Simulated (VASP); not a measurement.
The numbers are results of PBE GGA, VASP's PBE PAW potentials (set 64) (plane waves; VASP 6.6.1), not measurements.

VASP input:

File POSCAR:
```
Pt, (111) planes slid
1
    2.7718590000     0.0000000000     0.0000000000
   -1.3859290000     2.4005000000     0.0000000000
    1.0394470000     0.6001250000    20.3689170000
Pt
9
Direct
 -0.0000500000  -0.0000250000   0.0001000000
  0.6110610000   0.3055310000   0.1112110000
  0.2221720000   0.6110860000   0.2223220000
 -0.1667170000  -0.0833580000   0.3334330000
  0.4443940000   0.2221970000   0.4445440000
  0.0555060000   0.5277530000   0.5556560000
 -0.3333830000  -0.1666920000   0.6667670000
  0.2777280000   0.1388640000   0.7778780000
 -0.1111610000   0.4444190000   0.8889890000
```

**INCAR**
```
! general
SYSTEM =Pt, (111) planes slid
PREC   =Normal
ENCUT  =400
LREAL  =Auto
LASPH  =.True.
SYMPREC=1E-4

! electronic loop
EDIFF  =1E-5
NELM   =100
NELMIN =4
ALGO   =Normal
LMAXMIX=6

! smearing
ISMEAR =1
SIGMA  =0.1

! functional
GGA    =PE

! ions
IBRION =2
NSW    =0
ISIF   =2
EDIFFG =-0.03

! output
LWAVE  =.True.
LCHARG =.False.
```

**KPOINTS**
```
Automatic
0
Gamma
14 14 2
```

POTCAR, in this order: Pt (PBE.64 set). Program: vasp_std.

Output of the run:

OUTCAR:
```
 ion  position               nearest neighbor table
   1  1.000  1.000  0.000-   9 2.68   9 2.68   2 2.77   2 2.77   2 2.77   9 3.02
   2  0.611  0.306  0.111-   1 2.77   3 2.77   1 2.77   3 2.77   3 2.77   1 2.77
   3  0.222  0.611  0.222-   4 2.77   2 2.77   2 2.77   4 2.77   2 2.77   4 2.77
   4  0.833  0.917  0.333-   3 2.77   5 2.77   5 2.77   3 2.77   5 2.77   3 2.77
   5  0.444  0.222  0.445-   4 2.77   4 2.77   4 2.77   6 2.77   6 2.77   6 2.77
   6  0.056  0.528  0.556-   7 2.77   7 2.77   7 2.77   5 2.77   5 2.77   5 2.77
   7  0.667  0.833  0.667-   8 2.77   6 2.77   6 2.77   8 2.77   6 2.77   8 2.77
   8  0.278  0.139  0.778-   7 2.77   9 2.77   9 2.77   7 2.77   9 2.77   7 2.77
   9  0.889  0.444  0.889-   1 2.68   1 2.68   8 2.77   8 2.77   8 2.77   1 3.02
  LATTYP: Found a base centered monoclinic cell.
 ALAT       =     4.8010008976
 B/A-ratio  =     0.5773501278
 C/A-ratio  =     4.2499990103
 COS(beta)  =    -0.0588235325
 Subroutine PRICEL returns:
 Original cell was already a primitive cell.
 Subroutine GETGRP returns: Found  4 space group operations
The static configuration has the point symmetry C_1h.
 The point group associated with its full space group is C_2h.
The dynamic configuration has the point symmetry C_1h.
 Subroutine INISYM returns: Found  4 space group operations
 Subroutine IBZKPT returns following result:
 Found    114 irreducible k-points:

 Following reciprocal coordinates:
            Coordinates               Weight
  0.000000  0.000000  0.000000      1.000000
  0.071429  0.000000  0.000000      2.000000
  0.142857  0.000000  0.000000      2.000000
  0.214286  0.000000  0.000000      2.000000
  0.285714  0.000000  0.000000      2.000000
  0.357143  0.000000  0.000000      2.000000
  0.428571  0.000000  0.000000      2.000000
  0.500000  0.000000 -0.000000      1.000000
  0.000000  0.071429  0.000000      4.000000
  0.071429  0.071429  0.000000      4.000000
  0.142857  0.071429 -0.000000      4.000000
  0.214286  0.071429  0.000000      4.000000
  0.285714  0.071429  0.000000      4.000000
...
```

### OSZICAR
```
       N       E                     dE             d eps       ncg     rms          rms(c)
DAV:   1     0.506693844019E+03    0.50669E+03   -0.39348E+04 12520   0.130E+03
DAV:   2    -0.382750837591E+02   -0.54497E+03   -0.51970E+03 13740   0.313E+02
DAV:   3    -0.576331484266E+02   -0.19358E+02   -0.18333E+02 13856   0.553E+01
DAV:   4    -0.579750670092E+02   -0.34192E+00   -0.33993E+00 13560   0.705E+00
DAV:   5    -0.579816797990E+02   -0.66128E-02   -0.66110E-02 13480   0.913E-01    0.391E+01
DAV:   6    -0.550024414372E+02    0.29792E+01   -0.65447E+00 12750   0.127E+01    0.208E+01
DAV:   7    -0.601593084577E+02   -0.51569E+01   -0.20050E+01 13920   0.272E+01    0.228E+01
DAV:   8    -0.551323117662E+02    0.50270E+01   -0.11666E+01 14574   0.243E+01    0.974E+00
DAV:   9    -0.548526414599E+02    0.27967E+00   -0.37621E+00 13358   0.118E+01    0.693E+00
DAV:  10    -0.546199578334E+02    0.23268E+00   -0.78438E-01 13170   0.538E+00    0.286E+00
DAV:  11    -0.546046143978E+02    0.15343E-01   -0.14541E-01 13396   0.224E+00    0.165E+00
DAV:  12    -0.546001507051E+02    0.44637E-02   -0.22607E-02 13564   0.900E-01    0.809E-01
DAV:  13    -0.546011579666E+02   -0.10073E-02   -0.10537E-03 13760   0.150E-01    0.917E-01
DAV:  14    -0.546015754297E+02   -0.41746E-03   -0.37116E-04 13634   0.108E-01    0.924E-01
DAV:  15    -0.546005157499E+02    0.10597E-02   -0.16680E-03 13542   0.221E-01    0.697E-01
DAV:  16    -0.545987385259E+02    0.17772E-02   -0.69613E-03 14250   0.410E-01    0.238E-01
DAV:  17    -0.545987497478E+02   -0.11222E-04   -0.61666E-04 13356   0.129E-01    0.162E-01
DAV:  18    -0.545987197953E+02    0.29952E-04   -0.50520E-05 11170   0.389E-02    0.126E-01
DAV:  19    -0.545986631887E+02    0.56607E-04   -0.11529E-04  7716   0.537E-02    0.770E-02
DAV:  20    -0.545986761263E+02   -0.12938E-04   -0.69463E-05  8152   0.386E-02    0.612E-02
DAV:  21    -0.545986572391E+02    0.18887E-04   -0.21237E-05  6718   0.239E-02    0.336E-02
DAV:  22    -0.545986532730E+02    0.39661E-05   -0.40932E-06  6336   0.921E-03
   1 F= -.54598653E+02 E0= -.54598125E+02  d E =-.158441E-02
```

File OUTCAR:
```
------------------------ aborting loop because EDIFF is reached ----------------------------------------
  FORCE on cell =-STRESS in cart. coord.  units (eV):
  Direction    XX          YY          ZZ          XY          YZ          ZX
  --------------------------------------------------------------------------------------
  Total        7.9088250      8.1350073     10.0919707     -0.1958796      0.1447408      0.2506987
  in kB       93.4935747     96.1673710    119.3014657     -2.3155758      1.7110419      2.9636155
  external PRESSURE =     102.9874705 kB  Pullay stress =       0.0000000 kB
  volume of cell :      135.53
      direct lattice vectors                 reciprocal lattice vectors
     2.771859000  0.000000000  0.000000000     0.360768712  0.208289864 -0.024547201
    -1.385929000  2.400500000  0.000000000     0.000000000  0.416579879 -0.012273603
     1.039447000  0.600125000 20.368917000     0.000000000  0.000000000  0.049094412
 POSITION                                       TOTAL-FORCE (eV/Angst)
 -----------------------------------------------------------------------------------
      1.38593      2.40050      0.00204        -0.065372     -0.037743      0.342209
      1.38593      0.80017      2.26525         0.056582      0.032668      0.179768
     -0.00000      1.60033      4.52846         0.006752      0.003898     -0.027547
      1.38593      2.40050      6.79167        -0.000829     -0.000479     -0.020054
      1.38593      0.80017      9.05488         0.000000      0.000000     -0.000000
      0.00000      1.60033     11.31811         0.000829      0.000479      0.020054
      1.38593      2.40050     13.58132        -0.006752     -0.003898      0.027547
      1.38593      0.80017     15.84453        -0.056582     -0.032668     -0.179768
      2.77186      1.60033     18.10774         0.065372      0.037743     -0.342209
 -----------------------------------------------------------------------------------
    total drift:                                0.000711      0.000401      0.001404
  FREE ENERGIE OF THE ION-ELECTRON SYSTEM (eV)
  ---------------------------------------------------
  free  energy   TOTEN  =       -54.5986532730 eV

  energy  without entropy=      -54.5970688589  energy(sigma->0) =      -54.59812513
```
(Selected blocks of OUTCAR.)

The cell is a supercell, built from Pt (fcc). VASP warned that the highest band is occupied, so more bands are needed.
